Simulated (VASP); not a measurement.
Shape and ions are relaxed at each volume. No magnetic moments are set.

Given:

```yaml
crystal:
  lattice:
    - [1.94100, -3.36191, 0.00000]
    - [1.94100, 3.36191, 0.00000]
    - [0.00000, 0.00000, 4.82768]
  atoms:
    - { symbol: Mn, position: [0.00000, 0.00000, 0.50000] }
    - { symbol: Mn, position: [0.00000, 0.00000, 0.00000] }
    - { symbol: As, position: [0.33333, 0.66667, 0.25000] }
    - { symbol: As, position: [0.66667, 0.33333, 0.75000] }
```

Method: vdW-DF2, VASP's PBE PAW potentials (set 64) (plane waves; VASP). Numerical set-up: 520 eV cut-off, 9×9×7 Γ-centred mesh, first-order Methfessel-Paxton smearing of 0.10 eV, potentials Mn_pv As.

**Question.** Give the energy at these volumes per atom, relative to the lowest: 14.79, 15.26, 15.74, 16.21, 16.68 Å³.

**Answer.** 25.6, 6.2, 0.0, 4.9, 19.0 meV/atom. A third-order Birch-Murnaghan fit gives B0 = 124 GPa and B0′ = 4.7.

The compound is MnAs in the NiAs type structure. Real MnAs is ferromagnetic with large moments on Mn, so this curve, run without set moments, doesn't describe its ground state. It was relaxed first, which changed the volume by -8 %.
